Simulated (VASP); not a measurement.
All values below come from r2SCAN meta-GGA, VASP's PBE PAW potentials (set 64) (plane waves; VASP).

Input for VASP

KPOINTS_OPT:
```
k-points along high-symmetry lines
5
Line-mode
Reciprocal
  0.000000   0.000000   0.000000 ! GAMMA
  0.500000  -0.500000   0.500000 ! X

  0.500000  -0.500000   0.500000 ! X
  0.322791  -0.322791   0.677209 ! F_0

 -0.322791   0.322791   0.322791 ! SIGMA_0
  0.000000   0.000000   0.000000 ! GAMMA

  0.000000   0.000000   0.000000 ! GAMMA
  0.318954   0.318954  -0.318954 ! LAMBDA_0

  0.681046  -0.318954   0.318954 ! G_0
  0.500000  -0.500000   0.500000 ! X

  0.000000   0.000000   0.000000 ! GAMMA
  0.000000   0.500000   0.000000 ! R

  0.000000   0.500000   0.000000 ! R
  0.250000   0.250000   0.250000 ! W

  0.250000   0.250000   0.250000 ! W
  0.500000   0.000000   0.000000 ! S

  0.500000   0.000000   0.000000 ! S
  0.000000   0.000000   0.000000 ! GAMMA

  0.000000   0.000000   0.000000 ! GAMMA
  0.000000   0.000000   0.500000 ! T

  0.000000   0.000000   0.500000 ! T
  0.250000   0.250000   0.250000 ! W
```

**INCAR**
```
# general
SYSTEM  = BeI2
PREC    = Accurate
ENCUT   = 400   # plane-wave cut-off (eV)
LREAL   = .FALSE.   # projection in real space or not
LASPH   = .TRUE.   # aspherical one-centre terms

# electronic loop
EDIFF   = 1E-7   # SCF stop (eV)
NELM    = 100
ALGO    = Normal   # blocked Davidson
LMAXMIX = 4
LMIXTAU = .TRUE.

# smearing
ISMEAR  = -5   # tetrahedra, Bloechl

# functional
METAGGA = R2SCAN

# ions
ISIF    = 2   # forces and stress, cell fixed

# output
LWAVE   = .FALSE.
LCHARG  = .FALSE.
LORBIT  = 11   # lm-projected
NEDOS   = 601   # DOS grid

# other
LEFG    = .TRUE.
```

### POSCAR
```
BeI2
1
   -3.1334404684     5.8033435701     3.0436440213
    3.1334404684    -5.8033435701     3.0436440213
    3.1334404684     5.8033435701    -3.0436440213
Be I
2 4
Direct
  0.2500000000   0.2500000000   0.0000000000
  0.7500000000   0.7500000000   0.0000000000
  0.6153974888   0.2868858325   0.9022833213
  0.3846025112   0.7131141675   0.0977166787
  0.8846025112   0.7868858325   0.6714883437
  0.1153974888   0.2131141675   0.3285116563
```

KPOINTS:
```
Automatic mesh
0
Gamma
6 6 6
0 0 0
```

POTCAR, in this order: Be I (PBE.64 set). Program: vasp_std.

The run wrote:

**OUTCAR**
```
 ion  position               nearest neighbor table
   1  0.250  0.250  0.000-   3 2.43   4 2.43   5 2.43   6 2.43
   2  0.750  0.750  0.000-   3 2.43   4 2.43   5 2.43   6 2.43
   3  0.615  0.287  0.902-   1 2.43   2 2.43
   4  0.385  0.713  0.098-   1 2.43   2 2.43
   5  0.885  0.787  0.671-   1 2.43   2 2.43
   6  0.115  0.213  0.329-   1 2.43   2 2.43
  LATTYP: Found a body centered orthorhombic cell.
 ALAT       =     6.0872880426
 B/A-ratio  =     1.0295029401
 C/A-ratio  =     1.9067090400
 Subroutine PRICEL returns:
 Original cell was already a primitive cell.
 Subroutine GETGRP returns: Found  8 space group operations
The static configuration has the point symmetry C_2h.
 The point group associated with its full space group is D_2h.
The dynamic configuration has the point symmetry C_2h.
 Subroutine INISYM returns: Found  8 space group operations
 Subroutine IBZKPT returns following result:
 Found     46 irreducible k-points:

 Following reciprocal coordinates:
            Coordinates               Weight
  0.000000  0.000000  0.000000      1.000000
  0.166667  0.000000 -0.000000      4.000000
  0.333333  0.000000 -0.000000      4.000000
  0.500000  0.000000 -0.000000      2.000000
  0.000000  0.166667 -0.000000      4.000000
  0.166667  0.166667 -0.000000      8.000000
  0.333333  0.166667 -0.000000      8.000000
  0.500000  0.166667 -0.000000      8.000000
 -0.333333  0.166667  0.000000      8.000000
 -0.166667  0.166667  0.000000      4.000000
  0.000000  0.333333  0.000000      4.000000
  0.166667  0.333333 -0.000000      8.000000
  0.333333  0.333333 -0.000000      8.000000
  0.500000  0.333333 -0.000000      8.000000
 -0.333333  0.333333  0.000000      4.000000
 -0.166667  0.333333  0.000000      8.000000
  0.000000  0.500000 -0.000000      2.000000
...
```

**OSZICAR**
```
       N       E                     dE             d eps       ncg     rms          rms(c)
DAV:   1     0.646838290359E+02    0.64684E+02   -0.10238E+04  1840   0.105E+03
DAV:   2    -0.102492958614E+03   -0.16718E+03   -0.16230E+03  2668   0.178E+02
DAV:   3    -0.115609653629E+03   -0.13117E+02   -0.13077E+02  2216   0.603E+01
DAV:   4    -0.115930152856E+03   -0.32050E+00   -0.32013E+00  2460   0.113E+01
DAV:   5    -0.115937092093E+03   -0.69392E-02   -0.69372E-02  2232   0.164E+00    0.892E+00
DAV:   6    -0.113087068063E+03    0.28500E+01   -0.50874E-01  2088   0.509E+00    0.636E+00
DAV:   7    -0.108499644028E+03    0.45874E+01   -0.20912E+00  1980   0.731E+00    0.195E+00
DAV:   8    -0.110655358533E+03   -0.21557E+01   -0.94615E-01  1948   0.656E+00    0.770E-01
DAV:   9    -0.110659238339E+03   -0.38798E-02   -0.41981E-02  2192   0.132E+00    0.461E-01
DAV:  10    -0.110865024160E+03   -0.20579E+00   -0.14968E-01  1928   0.350E+00    0.245E-01
DAV:  11    -0.110842880332E+03    0.22144E-01   -0.76104E-03  2156   0.855E-01    0.228E-01
DAV:  12    -0.110868932404E+03   -0.26052E-01   -0.88348E-03  2000   0.960E-01    0.626E-02
DAV:  13    -0.110869781080E+03   -0.84868E-03   -0.16277E-03  2068   0.401E-01    0.490E-02
DAV:  14    -0.110869898897E+03   -0.11782E-03   -0.40122E-04  2060   0.197E-01    0.251E-02
DAV:  15    -0.110870456577E+03   -0.55768E-03   -0.74811E-04  2036   0.273E-01    0.993E-03
DAV:  16    -0.110870550870E+03   -0.94292E-04   -0.48732E-05  2116   0.671E-02    0.117E-02
DAV:  17    -0.110870559143E+03   -0.82734E-05   -0.13518E-05  2152   0.365E-02    0.729E-03
DAV:  18    -0.110870564527E+03   -0.53838E-05   -0.44385E-06  2124   0.204E-02    0.331E-03
DAV:  19    -0.110870565842E+03   -0.13153E-05   -0.74697E-07  2176   0.683E-03    0.170E-03
DAV:  20    -0.110870565817E+03    0.25550E-07   -0.11419E-07  1400   0.325E-03
   1 F= -.11087057E+03 E0= -.11087057E+03  d E =0.000000E+00
       N       E                     dE             ncg
       N       E                     dE             ncg
```

### OUTCAR
```
------------------------ aborting loop because EDIFF is reached ----------------------------------------
  FORCE on cell =-STRESS in cart. coord.  units (eV):
  Direction    XX          YY          ZZ          XY          YZ          ZX
  --------------------------------------------------------------------------------------
  Total        0.0434547      0.0288820      0.0102832      0.0000000      0.0000000      0.0000000
  in kB        0.3144806      0.2090182      0.0744191      0.0000000      0.0000000      0.0000000
  external PRESSURE =       0.1993060 kB  Pullay stress =       0.0000000 kB
  volume of cell :      221.39
      direct lattice vectors                 reciprocal lattice vectors
    -3.133440468  5.803343570  3.043644021     0.000000000  0.086157229  0.164276767
     3.133440468 -5.803343570  3.043644021     0.159569012  0.000000000  0.164276767
     3.133440468  5.803343570 -3.043644021     0.159569012  0.086157229  0.000000000
 POSITION                                       TOTAL-FORCE (eV/Angst)
 -----------------------------------------------------------------------------------
      0.00000      0.00000      1.52182        -0.000000     -0.000000      0.000000
      0.00000      0.00000      4.56547         0.000000      0.000000      0.000000
      1.79788      7.14273      0.00000         0.006582     -0.017582      0.000000
      1.33556     -1.33938      3.04364        -0.006582      0.017582     -0.000000
      1.79788      4.46396      3.04364         0.006582      0.017582      0.000000
      1.33556      1.33938      0.00000        -0.006582     -0.017582     -0.000000
 -----------------------------------------------------------------------------------
    total drift:                               -0.000000     -0.000000      0.000000
  FREE ENERGIE OF THE ION-ELECTRON SYSTEM (eV)
  ---------------------------------------------------
  free  energy   TOTEN  =      -110.8705658168 eV

  energy  without entropy=     -110.8705658168  energy(sigma->0) =     -110.87056582

 total charge

# of ion       s       p       d       tot
------------------------------------------
    1        0.341   0.498   0.000   0.839
    2        0.341   0.498   0.000   0.839
    3        1.505   2.862   0.019   4.386
    4        1.505   2.862   0.019   4.386
    5        1.505   2.862   0.019   4.386
    6        1.505   2.862   0.019   4.386
--------------------------------------------------
tot          6.701  12.443   0.077  19.221
```
(Selected blocks of OUTCAR.)

### OUTCAR
```
 val. band max:        0.7704809997   @ k =  -0.3333   0.3333   0.1667

 cond. band min:       5.2015583875   @ k =   0.5000  -0.3333   0.3333


 Fermi energy:         0.8015048796

 k-point     1 :       0.0000    0.0000    0.0000
  band No.  band energies     occupation
      1     -11.8369      2.00000
      2     -10.9481      2.00000
      3     -10.8144      2.00000
      4     -10.7785      2.00000
      5      -3.2226      2.00000
      6      -2.9057      2.00000
      7      -2.3510      2.00000
      8      -1.5587      2.00000
      9      -1.2473      2.00000
     10      -1.1647      2.00000
     11      -0.9686      2.00000
     12      -0.8418      2.00000
     13       0.3890      2.00000
     14       0.4046      2.00000
     15       0.6307      2.00000
     16       0.6699      2.00000
     17       5.5108      0.00000
     18       6.0672      0.00000
     19       6.1057      0.00000
     20       7.2991      0.00000

 k-point     2 :       0.1667    0.0000   -0.0000
  band No.  band energies     occupation
      1     -11.7779      2.00000
      2     -11.0045      2.00000
      3     -10.8244      2.00000
      4     -10.7917      2.00000
      5      -3.1709      2.00000
      6      -3.0328      2.00000
      7      -2.0761      2.00000
      8      -1.7592      2.00000
      9      -1.5030      2.00000
     10      -0.9440      2.00000
     11      -0.6791      2.00000
     12      -0.6478      2.00000
     13       0.0824      2.00000
     14       0.2863      2.00000
     15       0.5914      2.00000
     16       0.5993      2.00000
     17       5.7972      0.00000
     18       5.9241      0.00000
     19       6.5195      0.00000
     20       6.9911      0.00000

 k-point     3 :       0.3333    0.0000   -0.0000
  band No.  band energies     occupation
      1     -11.6148      2.00000
      2     -11.1638      2.00000
      3     -10.8414      2.00000
      4     -10.8204      2.00000
      5      -3.0843      2.00000
...
```

The path is coarsely sampled, so an indirect gap can come out somewhat too large. Unless said otherwise, spin-orbit coupling is left out, though it shifts the bands of the heavy elements here.

The structure comes from a computed database's BeI2 entry (Ibam), a phase known from measurement. It was relaxed first.
